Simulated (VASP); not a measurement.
OSZICAR of a VASP run on Cd:

### OSZICAR
```
       N       E                     dE             d eps       ncg     rms           ort
SDA:   1     0.168918242925E+02    0.16892E+02    0.00000E+00    10   0.132E-01   0.000E+00
CGA:   2     0.168862772502E+02   -0.55470E-02   -0.55644E-02    10   0.958E-03  -0.771E-04
CGA:   3     0.168859653616E+02   -0.31189E-03   -0.30884E-03    10   0.160E-03   0.259E-04
CGA:   4     0.168859289688E+02   -0.36393E-04   -0.36542E-04    10   0.316E-04   0.152E-04
SDA:   5     0.168859177724E+02   -0.11196E-04   -0.12165E-04    10   0.973E-05  -0.801E-05
SDA:   6     0.168859165624E+02   -0.12100E-05   -0.14829E-05    10   0.160E-05   0.300E-05
SDA:   7     0.168859160849E+02   -0.47745E-06   -0.45408E-06    10   0.346E-06   0.477E-06
   1 F= 0.16885916E+02 E0= 0.16885916E+02  d E =-.349608E-23  mag=     0.0000
```

**Question.** Which electronic solver shows in the log?

**Answer.** It is an all-band solver (ALGO = All or Conjugate) that mixes steepest-descent steps (SDA: the first and the last three) with conjugate-gradient steps (CGA). The INCAR had ALGO = All.

**Question.** How was spin treated?

**Answer.** Collinear spin (ISPIN = 2): the summary line carries one mag value, 0.00 μB in the cell.

**Question.** Can the final energy be trusted as converged?

**Answer.** The calculation finished and met its thresholds. It stopped with EDIFF = 1E-6, NELM = 200 (revTPSS meta-GGA, plane waves, VASP's PBE PAW potentials (set 64)).

The cell is a free atom in a box. The total moment is held at zero (NUPDOWN = 0), which fits the ground state of Cd: its 4d and 5s shells are full.
